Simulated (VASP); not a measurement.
Output of a VASP run:

File OUTCAR:
```
 ion  position               nearest neighbor table
   1  0.864  0.863  0.891-   4 2.28
   2  0.640  0.638  0.385-   3 2.33
   3  0.363  0.362  0.612-   2 2.33
   4  0.133  0.137  0.113-   1 2.28
  LATTYP: Found a base centered orthorhombic cell.
 ALAT       =     4.4800000000
 B/A-ratio  =     1.4888392857
 C/A-ratio  =     1.9464285714
 Subroutine PRICEL returns:
 Original cell was already a primitive cell.
 Subroutine GETGRP returns: Found  1 space group operations
The static configuration has the point symmetry C_1 .
The dynamic configuration has the point symmetry C_1 .
 Subroutine INISYM returns: Found  1 space group operations
 Subroutine IBZKPT returns following result:
 Found     38 irreducible k-points:

 Following reciprocal coordinates:
            Coordinates               Weight
  0.000000  0.000000  0.000000      1.000000
  0.200000 -0.000000  0.000000      2.000000
 -0.000000  0.200000  0.000000      2.000000
  0.400000  0.000000  0.000000      2.000000
  0.000000  0.400000  0.000000      2.000000
  0.200000  0.200000  0.000000      2.000000
  0.400000  0.200000  0.000000      2.000000
  0.200000  0.400000  0.000000      2.000000
 -0.400000  0.200000  0.000000      2.000000
  0.200000 -0.400000  0.000000      2.000000
 -0.200000  0.200000  0.000000      2.000000
  0.400000  0.400000  0.000000      2.000000
 -0.400000  0.400000  0.000000      2.000000
  0.000000  0.000000  0.333333      2.000000
  0.200000 -0.000000  0.333333      2.000000
 -0.200000  0.000000  0.333333      2.000000
 -0.000000  0.200000 -0.333333      2.000000
  0.000000 -0.200000 -0.333333      2.000000
  0.400000  0.000000  0.333333      2.000000
 -0.400000  0.000000  0.333333      2.000000
  0.000000  0.400000 -0.333333      2.000000
  0.000000 -0.400000 -0.333333      2.000000
  0.200000  0.200000  0.333333      2.000000
 -0.200000 -0.200000  0.333333      2.000000
  0.400000  0.200000  0.333333      2.000000
 -0.400000 -0.200000  0.333333      2.000000
  0.200000  0.400000 -0.333333      2.000000
 -0.200000 -0.400000 -0.333333      2.000000
 -0.400000  0.200000  0.333333      2.000000
  0.400000 -0.200000  0.333333      2.000000
  0.200000 -0.400000 -0.333333      2.000000
 -0.200000  0.400000 -0.333333      2.000000
 -0.200000  0.200000  0.333333      2.000000
  0.200000 -0.200000  0.333333      2.000000
  0.400000  0.400000  0.333333      2.000000
 -0.400000 -0.400000  0.333333      2.000000
 -0.400000  0.400000  0.333333      2.000000
  0.400000 -0.400000  0.333333      2.000000
   k-points           NKPTS =     38   k-points in BZ     NKDIM =     38   number of bands    NBANDS=     18
   number of dos      NEDOS =    301   number of ions     NIONS =      4
   total plane-waves  NPLWV =  28800
   dimension x,y,z NGX =    24 NGY =   24 NGZ =   50
   dimension x,y,z NGXF=    48 NGYF=   48 NGZF=  100
   ions per type =               4
   PREC   = accura    normal or accurate (medium, high low for compatibility)
   ISTART =      0    job   : 0-new  1-cont  2-samecut
   ICHARG =      2    charge: 1-file 2-atom 10-const
   ISPIN  =      1    spin polarized calculation?
   LNONCOLLINEAR =      F non collinear calculations
   LSORBIT =      F    spin-orbit coupling
   INIWAV =      1    electr: 0-lowe 1-rand  2-diag
   ENCUT  =  300.0 eV  22.05 Ry    4.70 a.u.   5.67  5.67 12.31*2*pi/ulx,y,z
   NELM   =    100;   NELMIN=  2; NELMDL= -5     # of ELM steps
   EDIFF  = 0.1E-05   stopping-criterion for ELM
   LREAL  =      F    real-space projection
   NLSPLINE    = F    spline interpolate recip. space projectors
   LMAXMIX     =    4 max onsite mixed and CHGCAR
   VOSKOWN=      0    Vosko Wilk Nusair interpolation
   EDIFFG = 0.1E-04   stopping-criterion for IOM
   NSW    =      0    number of steps for IOM
...
```

OSZICAR:
```
       N       E                     dE             d eps       ncg     rms          rms(c)
DAV:   1     0.145832701754E+03    0.14583E+03   -0.87181E+03  1368   0.832E+02
DAV:   2     0.231422191951E+01   -0.14352E+03   -0.14169E+03  1980   0.186E+02
DAV:   3    -0.670930620382E+01   -0.90235E+01   -0.90044E+01  1590   0.564E+01
DAV:   4    -0.678617709565E+01   -0.76871E-01   -0.76830E-01  1738   0.615E+00
DAV:   5    -0.678671952701E+01   -0.54243E-03   -0.54236E-03  1556   0.506E-01    0.110E+01
DAV:   6    -0.649354437666E+01    0.29318E+00   -0.21422E-01  1494   0.286E+00    0.723E+00
DAV:   7    -0.639615329914E+01    0.97391E-01   -0.48156E-01  1452   0.422E+00    0.608E-01
DAV:   8    -0.638696467331E+01    0.91886E-02   -0.56592E-02  1454   0.150E+00    0.331E-01
DAV:   9    -0.638703444329E+01   -0.69770E-04   -0.11314E-03  1586   0.231E-01    0.840E-02
DAV:  10    -0.638711684017E+01   -0.82397E-04   -0.12494E-04  1720   0.756E-02    0.567E-02
DAV:  11    -0.638712468408E+01   -0.78439E-05   -0.29411E-05  1482   0.350E-02    0.105E-02
DAV:  12    -0.638712617336E+01   -0.14893E-05   -0.53714E-06  1548   0.152E-02    0.531E-03
DAV:  13    -0.638712661916E+01   -0.44580E-06   -0.63892E-07   814   0.573E-03
   1 F= -.63871266E+01 E0= -.63871266E+01  d E =-.190877E-15
```

**OUTCAR**
```
------------------------ aborting loop because EDIFF is reached ----------------------------------------
  FORCE on cell =-STRESS in cart. coord.  units (eV):
  Direction    XX          YY          ZZ          XY          YZ          ZX
  --------------------------------------------------------------------------------------
  Total        1.0189282      1.2892054      2.0987700      0.0073065      0.0129981      0.7029361
  in kB       12.5303682     15.8541286     25.8098271      0.0898527      0.1598450      8.6444245
  external PRESSURE =      18.0647746 kB  Pullay stress =       0.0000000 kB
  volume of cell :      130.28
      direct lattice vectors                 reciprocal lattice vectors
     2.240000000 -3.335000000  0.000000000     0.223214286 -0.149925037  0.000000000
     2.240000000  3.335000000  0.000000000     0.223214286  0.149925037  0.000000000
     0.000000000  0.000000000  8.720000000     0.000000000  0.000000000  0.114678899
 POSITION                                       TOTAL-FORCE (eV/Angst)
 -----------------------------------------------------------------------------------
      3.86859     -0.00453      7.76880        -0.475548      0.003024     -0.910165
      2.86209     -0.00820      3.35543         0.148854      0.009874     -0.314698
      1.62497     -0.00306      5.33354        -0.144417     -0.004093      0.347918
      0.60435      0.01578      0.98223         0.471110     -0.008805      0.876945
 -----------------------------------------------------------------------------------
    total drift:                                0.000154      0.000002     -0.000882
  FREE ENERGIE OF THE ION-ELECTRON SYSTEM (eV)
  ---------------------------------------------------
  free  energy   TOTEN  =        -6.3871266192 eV

  energy  without entropy=       -6.3871266192  energy(sigma->0) =       -6.38712662
```
(Selected blocks of OUTCAR.)

File POSCAR:
```
Br
1
    2.2400000000    -3.3350000000     0.0000000000
    2.2400000000     3.3350000000     0.0000000000
    0.0000000000     0.0000000000     8.7200000000
Br
4
Direct
  0.8642020000   0.8628450000   0.8909170000
  0.6400890000   0.6376310000   0.3847970000
  0.3631750000   0.3622570000   0.6116450000
  0.1325340000   0.1372670000   0.1126410000
```

### Question
Reconstruct the remaining input files.

### Answer
Several could match; the one computed here: the input of the run itself, PBE GGA, plane waves, VASP's PBE PAW potentials (set 64).

File KPOINTS:
```
Automatic mesh
0
gamma
5 5 3
0 0 0
```

INCAR:
```
ISMEAR = 0
LCHARG = .FALSE.
LASPH = .TRUE.
PREC = Accurate
SYSTEM = Br
LMAXMIX = 4   ! l cut-off of mixed one-centre charges
ISIF = 2   ! forces and stress, cell fixed
NELM = 100   ! most electronic steps
LWAVE = .FALSE.
ENCUT = 300   ! plane-wave cut-off (eV)
ALGO = Normal   ! blocked Davidson
EDIFF = 1E-6   ! SCF stop (eV)
GGA = PE
SIGMA = 0.02   ! width (eV)
LREAL = .FALSE.
```

POTCAR, in this order: Br (PBE.64 set). Program: vasp_std.

The structure is a typed Br crystal. The cell was not relaxed at this level, atoms are displaced from their ideal sites.
